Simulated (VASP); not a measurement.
Method: PBE GGA, VASP's PBE PAW potentials (set 64) (plane waves; VASP).

VASP input:

### INCAR
```
! general
SYSTEM   =  Mg2Si
PREC     =  Accurate
ENCUT    =  500   ! plane-wave cut-off (eV)
LREAL    =  F   ! projection in real space or not
LASPH    =  T   ! aspherical one-centre terms

! electronic loop
EDIFF    =  1E-6
NELM     =  100   ! most electronic steps
ALGO     =  Normal   ! blocked Davidson

! smearing
ISMEAR   =  0
SIGMA    =  0.05

! functional
GGA      =  PE

! ions
IBRION   =  2
NSW      =  40   ! most ionic steps
ISIF     =  3
EDIFFG   =  -0.02
PSTRESS  =  200   ! kbar

! output
LWAVE    =  F
LCHARG   =  F
```

**KPOINTS**
```
Automatic mesh
0
Gamma
6 6 6
0 0 0
```

File POSCAR:
```
Mg2Si
1.0
  0.0000000000   3.0361321759   3.0361321759
  3.0361321759   0.0000000000   3.0361321759
  3.0361321759   3.0361321759   0.0000000000
Mg Si
2 1
Cartesian
  1.5180660880   1.5180660880   1.5180660880
  4.5541982639   4.5541982639   4.5541982639
  0.0000000000   0.0000000000   0.0000000000
```

POTCAR, in this order: Mg Si (PBE.64 set). Program: vasp_std.

Energy and stress use the plane-wave basis of the starting cell.

Estimate the energy per atom (σ→0), volume per atom, band gap (on the k-mesh).

| Quantity | Value |
|---|---|
| energy per atom (σ→0) | -2739 meV/atom |
| band gap (on the k-mesh) | none (metal, semimetal or under 0.01 eV) |
| volume per atom | 17.03 Å³/atom |

### OSZICAR
```
...
       N       E                     dE             d eps       ncg     rms          rms(c)
DAV:   1    -0.825783015277E+01   -0.67698E+00   -0.10014E+00   272   0.595E+00    0.949E-01
DAV:   2    -0.822473575378E+01    0.33094E-01   -0.82156E-02   256   0.150E+00    0.500E-01
DAV:   3    -0.821851466366E+01    0.62211E-02   -0.23092E-02   264   0.716E-01    0.908E-02
DAV:   4    -0.821818111675E+01    0.33355E-03   -0.36001E-04   280   0.164E-01    0.674E-02
DAV:   5    -0.821804155053E+01    0.13957E-03   -0.32357E-05   336   0.589E-02    0.203E-02
DAV:   6    -0.821804202266E+01   -0.47214E-06   -0.23521E-07   184   0.458E-03
   3 F= -.18416735E+01 E0= -.18415816E+01  d E =-.165100E+00
```

The compound is Mg2Si in the antifluorite structure. This run relaxes it under an external pressure of 20 GPa, where the real compound has already gone over to denser structures, so the results are for antifluorite held beyond its stable range. Symmetry was kept, so distortions that lower it aren't found. The k-mesh is coarse (spacing up to 0.31 per Å, 2π included), so the numbers may not be converged in it.
